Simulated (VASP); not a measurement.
VASP runs on HfB$_{2}$ (AlB2 type) share one base input (PBE GGA, plane waves, VASP's PBE PAW potentials (set 64)) and change the settings named in each case.

File KPOINTS:
```
Automatic mesh
0
Gamma
10 10 8
0 0 0
```

**INCAR**
```
ISMEAR = 1
SIGMA = 0.1
EDIFF = 1E-6
PREC = Accurate
LMAXMIX = 6   # l cut-off of mixed one-centre charges
LASPH = .True.   # aspherical one-centre terms
LWAVE = .False.
LCHARG = .False.
ISIF = 2   # forces and stress, cell fixed
NELM = 100   # most electronic steps
ALGO = Normal   # blocked Davidson
GGA = PE
SYSTEM = HfB2
ENCUT = 520   # plane-wave cut-off (eV)
LREAL = .False.   # projection in real space or not
```

**POSCAR**
```
HfB2
1
    1.5379050000    -2.7108710000     0.0000000000
    1.5379050000     2.7108710000     0.0000000000
    0.0000000000     0.0000000000     3.4287890000
Hf B
1 2
Direct
  0.0000000000   0.0000000000   0.0000000000
  0.3333330000   0.6666670000   0.5000000000
  0.6979980000   0.3646640000   0.5000000000
```

POTCAR, in this order: Hf_pv B (PBE.64 set). Program: vasp_std.

```tsv
change	E(σ→0) (eV/atom)	pressure (GPa)	largest force (eV/Å)
base run	-8.7527	12.77	1.849
POTCAR Hf B (PBE.64 set)	-8.7764	[?]	[?]
ENCUT = 800, POTCAR Hf_pv B_h (PBE.64 set)	-8.7529	12.50	1.845
POTCAR Hf_sv B (PBE.64 set)	-9.6885	13.08	1.849
POTCAR Hf_pv B_s (PBE.64 set)	-8.7503	[?]	[?]
ENCUT = 800	-8.7540	12.83	1.848
```

**Question.** Some entries are withheld; supply them.

**Answer.** 
- POTCAR Hf_pv B_s (PBE.64 set), pressure (GPa): 12.91
- POTCAR Hf_pv B_s (PBE.64 set), largest force (eV/Å): 1.852
- POTCAR Hf B (PBE.64 set), pressure (GPa): 13.31
- POTCAR Hf B (PBE.64 set), largest force (eV/Å): 1.865

Energies of different potentials or functionals have different zeros. Unless said otherwise, spin-orbit coupling is left out, though it shifts the bands of the heavy elements here.

Left out are runs that ran out of time, are held back, or changed the cell or the kind of run, fixed moments of cells without a moment, rows past the twelfth, gaps on odd meshes, pressures of charged cells and columns that move by less than the noise.

The compound is HfB2 in the AlB2 type structure. The cell was not relaxed at this level, it is distorted from the ideal structure.
